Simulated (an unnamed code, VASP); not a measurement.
# InNCl2 (honeycomb InN sheet capped with Cl on both sides) in two plane-wave programs

Aim: how closely do two programs agree when they are given the same cell, functional and k mesh? The structure shown is the end of the unnamed-code relaxation below.

Program: the unnamed code. Level of theory: plane waves, with VASP 6.6.1 beside it; single point at PBE. Results are calculated unless marked as measured.

## Step 1: The starting structure

The cell holds 4 atoms: 1 In, 1 N and 2 Cl. Its edges and angles: a = 3.699 Å, b = 3.699 Å, c = 17.770 Å, α = 90.0°, β = 90.0°, γ = 120.0°. As first built, before any earlier steps moved the atoms: own sheet built from covalent radii; start for a relaxation. Vacuum lies along c.

## Step 2: unnamed code: relaxation, PBE

The unnamed code runs on its default PAW (the set named soft_2) files.

This run makes the geometry at which the two programs are then compared.

Contents of input.yaml:

```yaml
crystal:
  lattice:
    - [3.699082104, -2.873e-07, 0.0]
    - [-1.8495408032, 3.2034992164, 0.0]
    - [0.0, 0.0, 17.77]
  atoms:
    - { symbol: In, position: [0.3333333333, 0.6666666667, 0.5122875784] }
    - { symbol: "N", position: [0.6666666667, 0.3333333333, 0.4729490656] }
    - { symbol: Cl, position: [0.3333333333, 0.6666666667, 0.6431474031] }
    - { symbol: Cl, position: [0.6666666667, 0.3333333333, 0.371615953] }
kpoints:
  mp_grid: { grid: [8, 8, 1] }
scf:
  occupations: { method: fermi_dirac, width: 0.05 }
  max_iter: 100
hamiltonian:
  xc: pbe
relax:
  adjacent_minimum: "off"
  f_tol: 0.01
  max_steps: 60
  cell: { fix: [c, alpha, beta] }
```

Run with:

```sh
> dft run input.yaml --threads 4 --pin off --max-ram 10240MiB --backend cpu --events-out ev --progress --plain --runs-dir out
```

Numbers of over 12 decimals in the logs are rounded to 6 here.

The log of the run:

```text
Engine: dft, aarch64-unknown-linux-gnu
Pseudopotentials: kind: paw
Pseudopotential: In, paw, valence charge 13, recommended cutoff 420 eV (normal), In.paw
Pseudopotential: N, paw, valence charge 5, recommended cutoff 420 eV (normal), N.paw
Pseudopotential: Cl, paw, valence charge 7, recommended cutoff 420 eV (normal), Cl.paw
Functional definition: PBE
  parameter kappa = 0.804
  parameter beta = 0.066725
  exchange = pbe_x(kappa = kappa, mu = beta*pi^2/3)
  correlation = pbe_c(beta = beta)
Crystal: 4 atoms, lattice volume = 210.575 Å³
Basis set: ecut = 420 eV, 4127 PW (Γ), exchange–correlation on 50×50×240 points (8 copies of the dense FFT grid, shifted against one another)
Bands: 20, of which v1, the nominal top of the filled ones, is band 16 counted from 1 (15 counted from 0)
Symmetry: 6 space group operations
Space group: P3m1 (ITA 156), of the structure as read, at distance tolerance 5.9e-5 Å
k-points: 10 of 64 (time reversal used)
Non-local potential: In, projectors of the file, l = 0: 2, l = 1: 2, l = 2: 2, l = 3: 2
Non-local potential: N, projectors of the file, l = 0: 2, l = 1: 2, l = 2: 1
Non-local potential: Cl, projectors of the file, l = 0: 2, l = 1: 2, l = 2: 2
PAW form: soft (Blöchl's): semilocal exchange-correlation on the pseudo side does not see the compensation charge
PAW one-centre angular grid: In, 590 points (default); XC on 64 Gauss nodes
PAW one-centre angular grid: N, 110 points (default); XC on 64 Gauss nodes
PAW one-centre angular grid: Cl, 110 points (default); XC on 64 Gauss nodes
Initial density: superposition of atomic densities (neutral atoms: chi_scale 0, normalization atom), corrected by the library's trained network
Initial wavefunctions: pseudopotential atomic-orbital guess
Functional: x = pbe(κ = 0.804, μ = 0.219515), c = pbe(β = 0.066725)
SCF iter   1: F=—  HF=-8141.095277 eV  |F-HF|=—  |Δ(HF+E_count)|=         —  Δρ=2.84e-3  dr2=5.68e-2  ethr=1.77e-3  ⟨swp⟩=7.4  Hψ=1182  notcnv=0
preconditioner: auto → Resta (q_TF=auto, 1.993 Å⁻¹)  ε∞=2.3  [insulator: Δε(μ)=0.564 eV  Ē_g=12.941 eV  σ=0.050 eV  W_gap=0.99  n_scr=28 (ndim 8)  ℏωp=14.5 eV  f_vac=0.563  D(μ)=0.01/eV (n_scr^D=0)  ε∞_Penn≈2.3  vacuum switching on, ρ_ref=1.2e-2 e/Å³]
SCF iter   2: F=—  HF=-8141.086176 eV  |F-HF|=—  |Δ(HF+E_count)|=   9.10e-3  Δρ=1.28e-3  dr2=5.04e-3  ethr=1.78e-4  ⟨swp⟩=2.7  Hψ=338  notcnv=0
SCF iter   3: F=—  HF=-8141.085962 eV  |F-HF|=—  |Δ(HF+E_count)|=   2.14e-4  Δρ=5.85e-4  dr2=9.83e-4  ethr=1.57e-5  ⟨swp⟩=2.0  Hψ=261  notcnv=0
SCF iter   4: F=—  HF=-8141.086264 eV  |F-HF|=—  |Δ(HF+E_count)|=   3.02e-4  Δρ=4.25e-4  dr2=5.87e-4  ethr=3.07e-6  ⟨swp⟩=2.0  Hψ=294  notcnv=0
SCF iter   5: F=—  HF=-8141.086272 eV  |F-HF|=—  |Δ(HF+E_count)|=   7.21e-6  Δρ=9.66e-5  dr2=1.88e-5  ethr=1.83e-6  ⟨swp⟩=2.3  Hψ=295  notcnv=0
SCF iter   6: F=—  HF=-8141.086311 eV  |F-HF|=—  |Δ(HF+E_count)|=   3.97e-5  Δρ=3.32e-5  dr2=1.99e-6  ethr=5.86e-8  ⟨swp⟩=2.0  Hψ=296  notcnv=0
SCF iter   7: F=-8141.086314 eV  HF=-8141.086314 eV  |F-HF|=2.05e-7  |Δ(HF+E_count)|=   2.66e-6  Δρ=4.91e-6  dr2=4.64e-8  ethr=3.13e-10  ⟨swp⟩=3.8  Hψ=949  notcnv=0
SCF 1 converged in 7 iterations: F = -8141.086314 eV  dr2 = 4.64e-8
  greatest PAW one-centre occupation: 0.985 electrons in one spin orbital (limit 2), on the In atom at site 0 (counted from 0), in its partial waves of l = 2
relax step   1: F+E_penalty+E_count = -8141.08631409 eV  Δ(F+E_penalty+E_count) = +0.000e0 eV  max|allowed force component| = 5.181e-3 eV/Å  Δτ_max = 0.0000 Å  P = -0.031 GPa  Ω = 210.575 Å³  fix = [c, alpha, beta]  reactions: c -0.024 GPa  (7 SCF iters, dr2 threshold 1.00e-7 eV, accepted)
Initial density: handed on by an earlier stage of this run
Initial wavefunctions: pseudopotential atomic-orbital guess (no wavefunctions were taken with the density)
iter 1 solved again at ethr=3.57e-7 eV; its pass at ethr=3.10e-3 eV (dr2=1.14e-4 eV) is discarded
SCF iter   1: F=—  HF=-8141.086299 eV  |F-HF|=—  |Δ(HF+E_count)|=         —  Δρ=5.04e-6  dr2=5.10e-8  ethr=3.57e-7  ⟨swp⟩=3.8  Hψ=1725  notcnv=0
eigensolver tolerance schedule: the retry pair's looser diagonalisation over-reported the residual by 2237.75 of it (diagonalisation noise at 0.35 of the residual, at the tolerance the schedule requests for it); recorded, not acted on — ethr = c·dr2/N_el stays at c = 1.0e-1
preconditioner: auto → Resta (q_TF=auto, 1.993 Å⁻¹)  ε∞=2.3  [insulator: Δε(μ)=0.580 eV  Ē_g=12.921 eV  σ=0.050 eV  W_gap=0.99  n_scr=28 (ndim 8)  ℏωp=14.5 eV  f_vac=0.561  D(μ)=0.01/eV (n_scr^D=0)  ε∞_Penn≈2.3  vacuum switching on, ρ_ref=1.2e-2 e/Å³]
SCF iter   2: F=—  HF=-8141.086314 eV  |F-HF|=—  |Δ(HF+E_count)|=   1.48e-5  Δρ=3.20e-6  dr2=2.00e-8  ethr=1.59e-10  ⟨swp⟩=3.0  Hψ=504  notcnv=0
SCF iter   3: F=—  HF=-8141.086314 eV  |F-HF|=—  |Δ(HF+E_count)|=   6.11e-8  Δρ=2.07e-6  dr2=1.21e-8  ethr=6.25e-11  ⟨swp⟩=2.0  Hψ=281  notcnv=0
SCF iter   4: F=—  HF=-8141.086314 eV  |F-HF|=—  |Δ(HF+E_count)|=   7.66e-9  Δρ=7.73e-7  dr2=1.62e-9  ethr=3.77e-11  ⟨swp⟩=2.0  Hψ=280  notcnv=0
SCF iter   5: F=—  HF=-8141.086314 eV  |F-HF|=—  |Δ(HF+E_count)|=  1.38e-10  Δρ=3.01e-7  dr2=1.10e-10  ethr=5.05e-12  ⟨swp⟩=2.0  Hψ=273  notcnv=0
SCF iter   6: F=-8141.086314 eV  HF=-8141.086314 eV  |F-HF|=1.91e-11  |Δ(HF+E_count)|=  2.81e-10  Δρ=5.08e-8  dr2=6.65e-12  ethr=1.00e-12  ⟨swp⟩=5.0  Hψ=810  notcnv=0
SCF 2 converged in 6 iterations: F = -8141.086314 eV  dr2 = 6.65e-12
relax step   2: F+E_penalty+E_count = -8141.08631411 eV  Δ(F+E_penalty+E_count) = -1.574e-8 eV  max|allowed force component| = 5.186e-3 eV/Å  Δτ_max = 0.0000 Å  P = -0.031 GPa  Ω = 210.575 Å³  fix = [c, alpha, beta]  reactions: c -0.024 GPa  stress off target by 3.47e-2 GPa on what of the cell is left free  SCF on the basis re-selected at this cell (its energy is not comparable with the rows above)  (6 SCF iters)
basis re-selected at this cell: Δ(F+E_penalty+E_count) = -1.574e-8 eV, ΔP = +0.000 GPa vs the last step (what re-selecting the basis moved, of the pressure what is left beyond the Pulay correction that the steps carried, after the strain that the cell walked since its last selection, with what the two solves' SCF thresholds leave and, on support functions, any second-order correction that the steps lacked; it is no m [...]
SCF converged after 6 iterations
Free energy (F): -8141.086314 eV
Harris-Foulkes:  -8141.086314 eV  (|F-HF|=1.91e-11)
Internal energy: -8141.086175 eV  (E = F + TS)
E sigma→0 (E₀):  -8141.086245 eV
Entropy (-TS):   -0.000139 eV (-0.035 meV/atom)
Fermi energy:    -1.853812 eV
--- Per-component energies (eV) ---
  E_band       = -335.213009
  E_kinetic    = 690.904133
  E_local      = -12530.747438  (includes V_loc(G=0)·N_el)
  E_nonlocal   = 472.230538
  E_hartree    = 5883.567590
  E_xc         = -486.038435
  E_vxc        = -415.034142  (∫ρ·V_xc dr)
  E_paw        = -5602.858075  (= ΣΔE_a)
  E_vpaw       = -319.701586  (= ΣTr[D̂ρ^β])
  E_aug_tail   = 0.000291  (compensation charges beyond the density's cutoff)
  E_ewald      = 3431.855221
  E_smearing   = -0.000139  (= −TS)
  E_closure    = -0.000000  (closes the sum)
  Σ components = -8141.086314   (vs F -8141.086314, Δ=0.00e0)
--- Forces (eV/Å), atoms counted from 1 ---
  atom   1  In     0.00000000     0.00000000     0.00498376
  atom   2  N     -0.00000000    -0.00000000    -0.00518619
  atom   3  Cl     0.00000000    -0.00000000    -0.00430560
  atom   4  Cl     0.00000000     0.00000000     0.00450647
  max |Σ_I F_I| component: 1.56e-6 eV/Å
--- Stress (GPa, compression-positive) ---
       -0.034736      -0.000000       0.000000
        0.000000      -0.034736       0.000000
        0.000000       0.000000      -0.024389
  P = ⅓ Tr σ = -0.0313 GPa (-0.313 kbar)
--- Relaxed structure (1 steps of the walk, 1 accepted, 1 SCFs on fresh bases) ---
  F+E_penalty+E_count = -8141.08631411 eV   max|allowed force component| = 5.186e-3 eV/Å   (the final SCF, on the basis selected at the relaxed cell)
  cell:  # Å, volume = 210.5746 Å³
    - [3.699082, -2.872947467565952e-7, 0.0]
    - [-1.849541, 3.203499, 0.0]
    - [0.0, 0.0, 17.77]
  atoms:
    - { symbol: In, position: [0.333333, 0.666667, 0.5122875784] }
    - { symbol: N, position: [0.666667, 0.333333, 0.472949] }
    - { symbol: Cl, position: [0.333333, 0.666667, 0.6431474031] }
    - { symbol: Cl, position: [0.666667, 0.333333, 0.371615953] }
```

Wall time 1.6 s (4 threads of Arm Neoverse V2, shared host); peak memory 0.44 GiB.

## Step 3: VASP: single point, PBE

The same cell, functional, mesh and smearing now go to VASP, with its own data sets and cutoff.

Lines of VASP's logs that name or quote its potential files are left out.

Contents of INCAR:

```
SYSTEM = InNCl2
PREC = Accurate
ENCUT = 600
EDIFF = 1E-06
NELM = 120
ISMEAR = -1
SIGMA = 0.05
LREAL = .FALSE.
ALGO = Normal
GGA = PE
NBANDS = 22
LORBIT = 11
LWAVE = .FALSE.
LCHARG = .FALSE.
ISIF = 2
LASPH = .TRUE.
GGA_COMPAT = .FALSE.
EFERMI = MIDGAP
```

Contents of POSCAR:

```
InNCl2
1.0
    3.6990821040     -0.0000002873      0.0000000000
   -1.8495408032      3.2034992164      0.0000000000
    0.0000000000      0.0000000000     17.7700000000
In N Cl
1 1 2
Direct
    0.3333333333      0.6666666667      0.5122875784
    0.6666666667      0.3333333333      0.4729490656
    0.3333333333      0.6666666667      0.6431474031
    0.6666666667      0.3333333333      0.3716159530
```

Contents of KPOINTS:

```
Automatic mesh
0
Gamma
8 8 1
0 0 0
```

Potentials, in the order of the species: In_d, N and Cl (PBE family, release 64).

Run with:

```sh
> mpirun -np 1 vasp_std
```

The log of the run:

```text
[banner, memory and clock lines left out]
running    1 mpi-ranks, on    1 nodes
 distrk:  each k-point on    1 cores,    1 groups
 distr:  one band on    1 cores,    1 groups

 POSCAR found type information on POSCAR InN Cl
 POSCAR found :  3 types and       4 ions
 LDA part: xc-table for (Slater+PW92), standard interpolation
 POSCAR, INCAR and KPOINTS ok, starting setup
 FFT: planning ... GRIDC
 FFT: planning ... GRID_SOFT
 FFT: planning ... GRID
 WAVECAR not read
 entering main loop
       N       E                     dE             d eps       ncg     rms          rms(c)
DAV:   1     0.315121323449E+03    0.31512E+03   -0.13992E+04   440   0.137E+03
DAV:   2     0.285731321290E+02   -0.28655E+03   -0.26995E+03   588   0.309E+02
DAV:   3    -0.146448788237E+02   -0.43218E+02   -0.42330E+02   550   0.133E+02
DAV:   4    -0.165521582206E+02   -0.19073E+01   -0.18924E+01   542   0.369E+01
DAV:   5    -0.166106625613E+02   -0.58504E-01   -0.58475E-01   580   0.574E+00    0.131E+01
DAV:   6    -0.150228142543E+02    0.15878E+01   -0.40005E+00   702   0.312E+01    0.744E+00
DAV:   7    -0.148811839750E+02    0.14163E+00   -0.80904E-01   554   0.964E+00    0.411E+00
DAV:   8    -0.148746414262E+02    0.65425E-02   -0.32326E-01   628   0.487E+00    0.114E+00
DAV:   9    -0.148666122967E+02    0.80291E-02   -0.29449E-02   686   0.205E+00    0.756E-01
DAV:  10    -0.148672688165E+02   -0.65652E-03   -0.15481E-02   530   0.930E-01    0.393E-01
DAV:  11    -0.148667969436E+02    0.47187E-03   -0.10512E-03   702   0.538E-01    0.175E-01
DAV:  12    -0.148669096549E+02   -0.11271E-03   -0.79697E-04   628   0.303E-01    0.494E-02
DAV:  13    -0.148670031266E+02   -0.93472E-04   -0.14061E-04   540   0.962E-02    0.280E-02
DAV:  14    -0.148670755137E+02   -0.72387E-04   -0.23201E-05   488   0.477E-02    0.123E-02
DAV:  15    -0.148671915924E+02   -0.11608E-03   -0.29125E-05   506   0.381E-02    0.988E-03
DAV:  16    -0.148672820661E+02   -0.90474E-04   -0.11203E-05   444   0.182E-02    0.523E-03
DAV:  17    -0.148673927491E+02   -0.11068E-03   -0.97291E-06   496   0.168E-02    0.758E-03
DAV:  18    -0.148674159465E+02   -0.23197E-04   -0.82502E-07   404   0.736E-03    0.385E-03
DAV:  19    -0.148674333292E+02   -0.17383E-04   -0.65940E-07   388   0.534E-03    0.972E-04
DAV:  20    -0.148674414626E+02   -0.81334E-05   -0.26165E-07   360   0.303E-03    0.760E-04
DAV:  21    -0.148674445265E+02   -0.30639E-05   -0.81737E-08   388   0.184E-03    0.589E-04
DAV:  22    -0.148674465008E+02   -0.19743E-05   -0.67496E-08   352   0.178E-03    0.256E-04
DAV:  23    -0.148674473826E+02   -0.88183E-06   -0.25038E-08   352   0.962E-04
   1 F= -.14867447E+02 E0= -.14867379E+02  d E =-.137112E-03
```

Parts of OUTCAR (step 3):

```text
ion  position               nearest neighbor table
   1  0.333  0.667  0.512-   2 2.25   2 2.25   2 2.25   3 2.33   4 3.29   4 3.29   4 3.29
   2  0.667  0.333  0.473-   4 1.80   1 2.25   1 2.25   1 2.25
   3  0.333  0.667  0.643-   1 2.33
   4  0.667  0.333  0.372-   2 1.80   1 3.29   1 3.29   1 3.29

  LATTYP: Found a hexagonal cell.
 ALAT       =     3.6990821040
 C/A-ratio  =     4.8038944528

 Subroutine GETGRP returns: Found  6 space group operations
 (whereof  6 operations were pure point group operations)

The static configuration has the point symmetry C_3v.

 Found     10 irreducible k-points:

   k-points           NKPTS =     10   k-points in BZ     NKDIM =     10   number of bands    NBANDS=     22

   dimension x,y,z NGX =    30 NGY =   30 NGZ =  144
   dimension x,y,z NGXF=    60 NGYF=   60 NGZF=  288

   ENCUT  =  600.0 eV  44.10 Ry    6.64 a.u.   7.39  7.39 35.49*2*pi/ulx,y,z

   NELECT =      32.0000    total number of electrons

 k-points in reciprocal lattice and weights: Automatic mesh
   0.00000000  0.00000000  0.00000000       0.016
   0.12500000  0.00000000  0.00000000       0.094
   0.25000000  0.00000000  0.00000000       0.094
   0.37500000  0.00000000  0.00000000       0.094
   0.50000000  0.00000000  0.00000000       0.047
   0.12500000  0.12500000  0.00000000       0.094
   0.25000000  0.12500000  0.00000000       0.188
   0.37500000  0.12500000  0.00000000       0.188
   0.25000000  0.25000000  0.00000000       0.094
   0.37500000  0.25000000  0.00000000       0.094

 average (electrostatic) potential at core
       1-103.3894       2 -72.0102       3 -96.7117       4 -98.5606

 E-fermi :  -2.5762

 k-point     1 :       0.0000    0.0000    0.0000
  band No.  band energies     occupation
    ...
     12      -5.7639      2.00000
     13      -3.2245      2.00000
     14      -3.2245      2.00000
     15      -2.9039      1.99715
     16      -2.9039      1.99715
     17      -2.3215      0.01217
     18       0.2690      0.00000
     19       2.2023      0.00000
     20       3.1822      0.00000
     21       4.0819      0.00000
    ...

 k-point     2 :       0.1250    0.0000    0.0000
  band No.  band energies     occupation
    ...
     12      -5.7092      2.00000
     13      -3.5688      2.00000
     14      -3.3236      2.00000
     15      -3.3086      2.00000
     16      -2.9585      1.99904
     17      -1.7371      0.00000
     18       0.4197      0.00000
     19       2.4613      0.00000
     20       3.3976      0.00000
     21       4.1216      0.00000
    ...

 k-point     3 :       0.2500    0.0000    0.0000
  band No.  band energies     occupation
    ...
     12      -5.7471      2.00000
     13      -4.2164      2.00000
     14      -3.9287      2.00000
     15      -3.5461      2.00000
     16      -3.0881      1.99993
     17      -0.9424      0.00000
     18       0.7583      0.00000
     19       2.6416      0.00000
     20       3.6899      0.00000
     21       3.9989      0.00000
    ...

  Total       -0.0557232     -0.0557232     -0.2446501      0.0000000      0.0000000      0.0000000
  in kB       -0.4239751     -0.4239751     -1.8614441      0.0000000      0.0000000      0.0000000
  external PRESSURE =      -0.9031314 kB  Pullay stress =       0.0000000 kB

  energy-cutoff  :      600.00
  volume of cell :      210.57
      direct lattice vectors                 reciprocal lattice vectors
     3.699082104 -0.000000287  0.000000000     0.270337348  0.156079312  0.000000000
    -1.849540803  3.203499216  0.000000000     0.000000024  0.312158667  0.000000000
     0.000000000  0.000000000 17.770000000     0.000000000  0.000000000  0.056274620

 POSITION                                       TOTAL-FORCE (eV/Angst)
 -----------------------------------------------------------------------------------
      0.00000      2.13567      9.10335         0.000000     -0.000000      0.053889
      1.84954      1.06783      8.40430         0.000000     -0.000000     -0.117198
      0.00000      2.13567     11.42873        -0.000000     -0.000000     -0.023353
      1.84954      1.06783      6.60362        -0.000000      0.000000      0.086662
 -----------------------------------------------------------------------------------
    total drift:                               -0.000000      0.000000      0.000164

  FREE ENERGIE OF THE ION-ELECTRON SYSTEM (eV)
  ---------------------------------------------------
  free  energy   TOTEN  =       -14.8674473826 eV

  energy  without entropy=      -14.8673102705  energy(sigma->0) =      -14.86737883

 total charge
# of ion       s       p       d       tot
------------------------------------------
    1        0.749   0.657   9.970  11.376
    2        1.257   2.316   0.000   3.573
    3        1.609   3.484   0.000   5.093
    4        1.611   3.425   0.000   5.037
--------------------------------------------------
tot          5.226   9.882   9.970  25.078

[... 3 further parts left out ...]
```

The gap is read on the k-mesh alone, so it is an upper bound where the band edges lie off the mesh.

## Step 4: Differences

Known differences besides the PAW data sets themselves: the cutoff is 420 eV in the unnamed code and 600 eV in VASP; the unnamed code's pressure holds a Pulay correction, VASP's none. Total energies have different zeros and are not compared.

Compared:

```
              quantity  unnamed  VASP  difference
        pressure (GPa)   -0.03  -0.09       +0.06
gap on the k mesh (eV)   0.580  0.582      -0.002
```

Forces (eV/Å; atoms numbered as in POSCAR):

```
atom       unnamed x, y, z          VASP x, y, z
 In1   0.000, 0.000, 0.005   0.000, 0.000, 0.054
  N2  0.000, 0.000, -0.005  0.000, 0.000, -0.117
 Cl3  0.000, 0.000, -0.004  0.000, 0.000, -0.023
 Cl4   0.000, 0.000, 0.005   0.000, 0.000, 0.087
```

The forces differ by 43 meV/Å r.m.s., which is 94.5 % of the r.m.s. force of 0.05 eV/Å (both taken over all components).

(Part 1 of 2 ends here.)

[Lines on the potential files, build, host, timing and source positions are cut from VASP's logs without a mark.]

[Logs are printed without paths, hosts, clocks, repeated set-up lines and the standing remarks that a program may print on its own settings, such as how far it seeks lower states.]

[Hosts, paths, dates, database ids (printed as entryN), source tags and the programs' standing remarks are cut or masked in the printed files.]
